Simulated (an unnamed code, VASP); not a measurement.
# Cross-check of BaMnO2 (infinite layer prototype) between VASP and the unnamed code

Aim: how closely do two programs agree when they are given the same cell, functional and k mesh? The cell is invented: As first built, before any earlier steps moved the atoms or strained the cell (in the runner's words): infinite layer prototype, lattice guessed from radii. It may not be a known or stable phase. The two relaxations start from unlike cells of this crystal (the structure described is the unnamed code's start), so only their ends are compared.

Calculated with the unnamed code; plane waves, with VASP 6.6.1 beside it; PBEsol, DFT+U.

**1. Set-up**

It takes space group P4/mmm (No. 123, tetragonal). Conventional cell: a = 3.920 Å, b = 3.920 Å, c = 3.900 Å, α = 90.00°, β = 90.00°, γ = 90.00°. Ba has 8 O at 2.76 Å nearest. Mn has 4 O at 1.96 Å nearest. Nearest to O lie 2 Mn at 1.96 Å and 4 Ba at 2.76 Å. As first built, before any earlier steps moved the atoms or strained the cell (in the runner's words): infinite layer prototype, lattice guessed from radii. Farther neighbours and most contacts between anions are not listed.

**2. The unnamed code: relaxation of cell and atoms, PBEsol, DFT+U**

The unnamed code runs on its default PAW (the set named soft_2) files.

The relaxed volume is the usual yardstick between codes: in a stiff, nearly cubic crystal its relative difference is about their pressure difference at one cell divided by the bulk modulus.

input.yaml reads:

```yaml
crystal:
  lattice:
    - [3.92, 0.0, 0.0]
    - [0.0, 3.92, 0.0]
    - [0.0, 0.0, 3.9]
  atoms:
    - { symbol: Ba, position: [0.5, 0.5, 0.5] }
    - { symbol: Mn, position: [0.0, 0.0, 0.0], spin: 4.5 }
    - { symbol: O, position: [0.5, 0.0, 0.0] }
    - { symbol: O, position: [0.0, 0.5, 0.0] }
magnetization:
  spin_polarized: true
kpoints:
  mp_grid: { grid: [6, 6, 6] }
hamiltonian:
  xc: pbesol
  hubbard:
    sites: [{ species: Mn, l: d, u_eff: 4.0 }]
    projectors: ortho-atomic
scf:
  occupations: { method: fermi_dirac, width: 0.05 }
output: {}
relax:
  cell: {}
  max_steps: 40
```

Command:

```console
$ dft run input.yaml --threads 4 --pin off --max-ram 8192MiB --backend cpu --events-out ev --progress --plain --runs-dir out
```

Numbers of over 12 decimals in the logs are rounded to 6 here.

What it wrote:

```text
Engine: dft, aarch64-unknown-linux-gnu
Pseudopotentials: kind: paw
Pseudopotential: Ba, paw, valence charge 10, recommended cutoff 420 eV (normal), Ba.paw
Pseudopotential: Mn, paw, valence charge 15, recommended cutoff 420 eV (normal), Mn.paw
Pseudopotential: O, paw, valence charge 6, recommended cutoff 420 eV (normal), O.paw
Functional definition: PBEsol
  exchange = pbesol_x
  correlation = pbesol_c
Crystal: 4 atoms, lattice volume = 59.929 Å³
Basis set: ecut = 420 eV, 1189 PW (Γ), exchange–correlation on 54×54×54 points (8 copies of the dense FFT grid, shifted against one another)
Bands: 25, of which v1, the nominal top of the filled ones, is band 19 counted from 1 (18 counted from 0)
Symmetry: 16 space group operations
Space group: P4/mmm (ITA 123), of the structure as read, at distance tolerance 3.9e-5 Å
Magnetic group: BNS 123.339 (UNI 999), of the structure as read, at distance tolerance 3.9e-5 Å
k-points: 40 of 216
Non-local potential: Ba, projectors of the file, l = 0: 3, l = 1: 2, l = 2: 2, l = 3: 2
Non-local potential: Mn, projectors of the file, l = 0: 3, l = 1: 2, l = 2: 3, l = 3: 1
Non-local potential: O, projectors of the file, l = 0: 2, l = 1: 2, l = 2: 1
PAW form: soft (Blöchl's): semilocal exchange-correlation on the pseudo side does not see the compensation charge
PAW frozen core: Ba, regenerated for the run's functional, and the local potential with it (the file was generated under x = pbe(κ = 0.804, μ = 0.219515), c = pbe(β = 0.066725))
PAW frozen core: Mn, regenerated for the run's functional, and the local potential with it (the file was generated under x = pbe(κ = 0.804, μ = 0.219515), c = pbe(β = 0.066725))
PAW frozen core: O, regenerated for the run's functional, and the local potential with it (the file was generated under x = pbe(κ = 0.804, μ = 0.219515), c = pbe(β = 0.066725))
PAW one-centre angular grid: Ba, 194 points (default); XC on 64 Gauss nodes
PAW one-centre angular grid: Mn, 590 points (default); XC on 64 Gauss nodes
PAW one-centre angular grid: O, 110 points (default); XC on 64 Gauss nodes
Initial density: superposition of atomic densities (chi_scale 0.1, normalization cell, long waves kept (reshape's long-wave potential 0.00 eV rms))
Starting moments: Σ|m| = 4.5 μB on 1 of 4 sites
Initial wavefunctions: pseudopotential atomic-orbital guess
Functional: x = pbesol(κ = 0.804, μ = 0.123457), c = pbesol(β = 0.046)
SCF iter   1: F=—  HF=-10855.287431 eV  |F-HF|=—  |Δ(HF+E_count)|=         —  Δρ=6.10e-2 (↑6.10e-2 ↓5.00e-2)  dr2=5.94e0  dr2_m=1.06e-1  M=4.154 μB ∫|m|=4.457 μB  β_m=1.00  ethr=3.10e-3  ⟨swp⟩=9.2  Hψ=11050  notcnv=0
preconditioner: auto → Kerker (q_TF=auto, 2.518 Å⁻¹)  [metal: Δε(μ)=0.043 eV  Ē_g=11.384 eV  σ=0.050 eV  W_gap=0.21  n_scr=18 (ndim 8)  ℏωp=24.9 eV  f_vac=0.000  D(μ)=1.71/eV (n_scr^D=18)]
spin=Collinear: Kerker preconditioning applied to the charge; magnetization (m = ρ↑ − ρ↓) channel mixes plain (no charge-response kernel on spin).
SCF iter   2: F=—  HF=-10854.337257 eV  |F-HF|=—  |Δ(HF+E_count)|=   9.50e-1  Δρ=2.00e-2 (↑2.00e-2 ↓1.73e-2)  dr2=8.71e-1  dr2_m=1.27e-2  M=4.154 μB ∫|m|=4.507 μB  β_m=1.00  ethr=3.10e-3  ⟨swp⟩=3.0  Hψ=4553  notcnv=0  defer=102
SCF iter   3: F=—  HF=-10854.275864 eV  |F-HF|=—  |Δ(HF+E_count)|=   6.14e-2  Δρ=9.33e-3 (↑9.33e-3 ↓8.92e-3)  dr2=3.19e-1  dr2_m=1.01e-3  M=4.159 μB ∫|m|=4.512 μB  β_m=1.00  ethr=2.36e-3  ⟨swp⟩=2.6  Hψ=3119  notcnv=0  defer=102
SCF iter   4: F=—  HF=-10854.220002 eV  |F-HF|=—  |Δ(HF+E_count)|=   5.59e-2  Δρ=3.69e-3 (↑3.69e-3 ↓3.35e-3)  dr2=2.98e-2  dr2_m=8.46e-5  M=4.164 μB ∫|m|=4.505 μB  β_m=0.30  ethr=8.63e-4  ⟨swp⟩=3.5  Hψ=4126  notcnv=0  defer=101
SCF iter   5: F=—  HF=-10854.222346 eV  |F-HF|=—  |Δ(HF+E_count)|=   2.34e-3  Δρ=3.29e-3 (↑3.29e-3 ↓2.61e-3)  dr2=8.56e-3  dr2_m=2.15e-3  M=4.104 μB ∫|m|=4.476 μB  β_m=0.30  ethr=8.05e-5  ⟨swp⟩=2.8  Hψ=3870  notcnv=0  defer=98
SCF iter   6: F=—  HF=-10854.235044 eV  |F-HF|=—  |Δ(HF+E_count)|=   1.27e-2  Δρ=3.69e-3 (↑3.69e-3 ↓2.65e-3)  dr2=5.96e-3  dr2_m=3.97e-3  M=4.062 μB ∫|m|=4.454 μB  β_m=0.30  ethr=2.31e-5  ⟨swp⟩=2.1  Hψ=2631  notcnv=0  defer=94
SCF iter   7: F=—  HF=-10854.245713 eV  |F-HF|=—  |Δ(HF+E_count)|=   1.07e-2  Δρ=2.91e-3 (↑1.72e-3 ↓2.91e-3)  dr2=1.54e-3  dr2_m=2.44e-3  M=4.052 μB ∫|m|=4.443 μB  β_m=0.30  ethr=1.61e-5  ⟨swp⟩=2.2  Hψ=3947  notcnv=0  defer=95
SCF iter   8: F=—  HF=-10854.251820 eV  |F-HF|=—  |Δ(HF+E_count)|=   6.11e-3  Δρ=3.50e-3 (↑3.50e-3 ↓3.13e-3)  dr2=1.47e-3  dr2_m=5.63e-3  M=3.997 μB ∫|m|=4.417 μB  β_m=0.30  ethr=4.17e-6  ⟨swp⟩=2.0  Hψ=3808  notcnv=0  defer=98
SCF iter   9: F=—  HF=-10854.257460 eV  |F-HF|=—  |Δ(HF+E_count)|=   5.64e-3  Δρ=3.94e-3 (↑3.94e-3 ↓2.88e-3)  dr2=1.95e-3  dr2_m=5.98e-3  M=3.963 μB ∫|m|=4.400 μB  β_m=0.30  ethr=3.96e-6  ⟨swp⟩=2.4  Hψ=3273  notcnv=0  defer=98
[...]
SCF converged after 6 iterations
Magnetization: 4.5560 μB (20.7780 up, 16.2220 down)
Absolute magnetization: 4.7318 μB (∫|ρ↑−ρ↓|, with the PAW one-centre terms)
Spin contamination: 0.1286 ħ² per cell (⟨S²⟩ above its minimum at these occupations)
Per-site moments (μB) at R_I (Å): [(0.00475695, 1.145251), (3.860829, 0.851232), (-0.000518017, 0.851232), (-0.000518017, 0.851232)]
[...]
- [0.0, 0.0, 3.714722]
  atoms:
    - { symbol: Ba, position: [0.5, 0.5, 0.500000] }
    - { symbol: Mn, position: [0, 0, 0.0] }
    - { symbol: O, position: [0.5, 0, 0.0] }
    - { symbol: O, position: [0, 0.5, 0.0] }
--- Search for a lower minimum behind the relaxation: the rows below count on from the relaxation's ---
SCF iter   1: F=—  HF=-10855.544468 eV  |F-HF|=—  |Δ(HF+E_count)|=         —  Δρ=6.10e-2 (↑6.10e-2 ↓5.72e-2)  dr2=7.23e0  dr2_m=8.31e-2  M=4.543 μB ∫|m|=4.631 μB  β_m=1.00  ethr=3.10e-3  ⟨swp⟩=9.0  Hψ=11048  notcnv=0
preconditioner: auto → Kerker (q_TF=auto, 2.495 Å⁻¹)  [metal: Δε(μ)=0.062 eV  Ē_g=11.062 eV  σ=0.050 eV  W_gap=0.29  n_scr=18 (ndim 8)  ℏωp=24.3 eV  f_vac=0.000  D(μ)=1.23/eV (n_scr^D=6)]
spin=Collinear: Kerker preconditioning applied to the charge; magnetization (m = ρ↑ − ρ↓) channel mixes plain (no charge-response kernel on spin).
[...]
SCF iter   5: F=—  HF=-10854.430234 eV  |F-HF|=—  |Δ(HF+E_count)|=   8.02e-3  Δρ=3.29e-3 (↑3.29e-3 ↓3.11e-3)  dr2=2.18e-2  dr2_m=4.86e-4  M=4.560 μB ∫|m|=4.731 μB  β_m=0.30  ethr=1.64e-4  ⟨swp⟩=2.3  Hψ=3743  notcnv=0  defer=97
SCF iter   6: F=—  HF=-10854.446729 eV  |F-HF|=—  |Δ(HF+E_count)|=   1.65e-2  Δρ=1.59e-3 (↑1.59e-3 ↓1.31e-3)  dr2=2.65e-3  dr2_m=6.62e-4  M=4.557 μB ∫|m|=4.725 μB  β_m=0.30  ethr=5.90e-5  ⟨swp⟩=2.6  Hψ=4009  notcnv=0  defer=96
Mixer restart at iter 6: flushing history
spin-set hold released at iteration 6 (site moments contracting): the magnetisation degrees of freedom join the quasi-Newton model from the next iteration; the mixer history was flushed
SCF iter   7: F=—  HF=-10854.450809 eV  |F-HF|=—  |Δ(HF+E_count)|=   4.08e-3  Δρ=1.17e-3 (↑8.47e-4 ↓1.17e-3)  dr2=1.65e-3  dr2_m=2.88e-4  M=4.557 μB ∫|m|=4.725 μB  β_m=0.62  ethr=7.15e-6  ⟨swp⟩=2.2  Hψ=3550  notcnv=0  defer=96
SCF iter   8: F=—  HF=-10854.455538 eV  |F-HF|=—  |Δ(HF+E_count)|=   4.73e-3  Δρ=7.29e-4 (↑7.29e-4 ↓3.22e-4)  dr2=4.19e-4  dr2_m=1.11e-4  M=4.556 μB ∫|m|=4.723 μB  β_m=0.60  ethr=4.46e-6  ⟨swp⟩=2.0  Hψ=3396  notcnv=0  defer=96
SCF iter   9: F=—  HF=-10854.455511 eV  |F-HF|=—  |Δ(HF+E_count)|=   2.71e-5  Δρ=2.43e-4 (↑2.17e-4 ↓2.43e-4)  dr2=1.81e-4  dr2_m=1.35e-5  M=4.556 μB ∫|m|=4.722 μB  β_m=0.80  ethr=1.13e-6  ⟨swp⟩=2.0  Hψ=3268  notcnv=0  defer=96
SCF iter  10: F=—  HF=-10854.455518 eV  |F-HF|=—  |Δ(HF+E_count)|=   6.86e-6  Δρ=1.92e-4 (↑1.92e-4 ↓1.74e-4)  dr2=1.08e-4  dr2_m=1.12e-6  M=4.556 μB ∫|m|=4.722 μB  β_m=0.74  ethr=4.90e-7  ⟨swp⟩=2.1  Hψ=3111  notcnv=0  defer=96
SCF iter  11: F=—  HF=-10854.455498 eV  |F-HF|=—  |Δ(HF+E_count)|=   1.93e-5  Δρ=6.11e-5 (↑6.11e-5 ↓4.24e-5)  dr2=9.54e-6  dr2_m=5.36e-7  M=4.556 μB ∫|m|=4.722 μB  β_m=0.87  ethr=2.91e-7  ⟨swp⟩=2.1  Hψ=2577  notcnv=0  defer=96
SCF iter  12: F=—  HF=-10854.455496 eV  |F-HF|=—  |Δ(HF+E_count)|=   2.18e-6  Δρ=3.02e-5 (↑3.02e-5 ↓8.48e-6)  dr2=7.64e-7  dr2_m=9.25e-8  M=4.556 μB ∫|m|=4.723 μB  β_m=0.94  ethr=2.58e-8  ⟨swp⟩=2.1  Hψ=2999  notcnv=0  defer=95
SCF iter  13: F=-10854.455496 eV  HF=-10854.455496 eV  |F-HF|=1.89e-9  |Δ(HF+E_count)|=   1.86e-7  Δρ=3.27e-6 (↑2.74e-6 ↓3.27e-6)  dr2=2.47e-8  dr2_m=6.24e-10  M=4.556 μB ∫|m|=4.723 μB  ethr=2.70e-10  ⟨swp⟩=2.3  Hψ=6194  notcnv=0
SCF 1 converged in 13 iterations: F = -10854.455496 eV  dr2 = 2.47e-8
a single-point calculation of the run's input, under the relaxation's own `scf.mixing.negative_modes` where the relaxation goes by `scf.lower_state_search: light` itself or types `scf.max_iter`, was made at the relaxed geometry, from the atoms, in 13 SCF iterations in all. It converged +0.0 meV from the relaxation's final energy, with moments (0.00, 3.86, 0.00, 0.00 Bohr magnetons, atom by atom), which does not count as lower, and the relaxation's result stands. No further magnetic order was relaxed to its end, and one can end lower (see `relax.adjacent_minimum`).
SCF converged after 6 iterations
Magnetization: 4.5560 μB (20.7780 up, 16.2220 down)
Absolute magnetization: 4.7318 μB (∫|ρ↑−ρ↓|, with the PAW one-centre terms)
Spin contamination: 0.1286 ħ² per cell (⟨S²⟩ above its minimum at these occupations)
Per-site moments (μB) at R_I (Å): [(0.00475695, 1.145251), (3.860829, 0.851232), (-0.000518017, 0.851232), (-0.000518017, 0.851232)]
Free energy (F): -10854.455496 eV
Harris-Foulkes:  -10854.455496 eV  (|F-HF|=0.00e0)
Internal energy: -10854.446443 eV  (E = F + TS)
E sigma→0 (E₀):  -10854.450969 eV
Entropy (-TS):   -0.009053 eV (-2.263 meV/atom)
Fermi energy:    11.016871 eV
--- Per-component energies (eV) ---
  E_band       = -302.188383
  E_kinetic    = 817.097616
  E_local      = -3398.880375  (includes V_loc(G=0)·N_el)
  E_nonlocal   = 407.246175
  E_hartree    = 1379.341499
  E_xc         = -424.548449
  E_vxc        = -466.501509  (∫ρ·V_xc dr)
  E_hubbard    = 1.052857  (on-site DFT+U / exact-exchange correction)
  E_vhub       = -8.466805  (the Hubbard potential's part of the band-sum identity)
  E_paw        = -6719.551945  (= ΣΔE_a)
  E_vpaw       = -411.371443  (= ΣTr[D̂ρ^β])
  E_aug_tail   = 0.004810  (compensation charges beyond the density's cutoff)
  E_ewald      = -2916.600291
  E_core_change = 0.391659  (= ΣΔE_core)
  E_smearing   = -0.009053  (= −TS)
  E_closure    = 0.000000  (closes the sum)
  Σ components = -10854.455496   (vs F -10854.455496, Δ=0.00e0)
--- Forces (eV/Å), atoms counted from 1 ---
  atom   1  Ba     0.00000000     0.00000000     0.00000000
  atom   2  Mn     0.00000000    -0.00000000     0.00000000
  atom   3  O      0.00000000     0.00000000     0.00000000
  atom   4  O      0.00000000    -0.00000000     0.00000000
  max |Σ_I F_I| component: 1.22e-29 eV/Å
--- Stress (GPa, compression-positive) ---
        0.008313       0.000000       0.000000
        0.000000       0.008313       0.000000
        0.000000       0.000000      -0.011547
  P = ⅓ Tr σ = 0.0017 GPa (0.017 kbar)
--- Relaxed structure (8 steps of the walk, 8 accepted, 2 SCFs on fresh bases) ---
  F+E_penalty+E_count = -10854.45549602 eV   max|allowed force component| = 6.015e-30 eV/Å   (the final SCF, on the basis selected at the relaxed cell)
  cell:  # Å, volume = 63.2754 Å³
    - [4.127188, 0, 0.0]
    - [0, 4.127188, 0.0]
    - [0.0, 0.0, 3.714722]
  atoms:
    - { symbol: Ba, position: [0.5, 0.5, 0.500000] }
    - { symbol: Mn, position: [0, 0, 0.0] }
    - { symbol: O, position: [0.5, 0, 0.0] }
    - { symbol: O, position: [0, 0.5, 0.0] }
```

Wall time 29 s (4 threads of Arm Neoverse V1, shared host); peak memory 0.52 GiB.

[end of part 1 of 2]

[Lines on the potential files, build, host, timing and source positions are cut from VASP's logs without a mark.]

[Logs are printed without paths, hosts, clocks, repeated set-up lines and the standing remarks that a program may print on its own settings, such as how far it seeks lower states.]

[Hosts, paths, dates, database ids (printed as entryN), source tags and the programs' standing remarks are cut or masked in the printed files.]

[VASP runs that did not converge can be left out without a line of their own.]
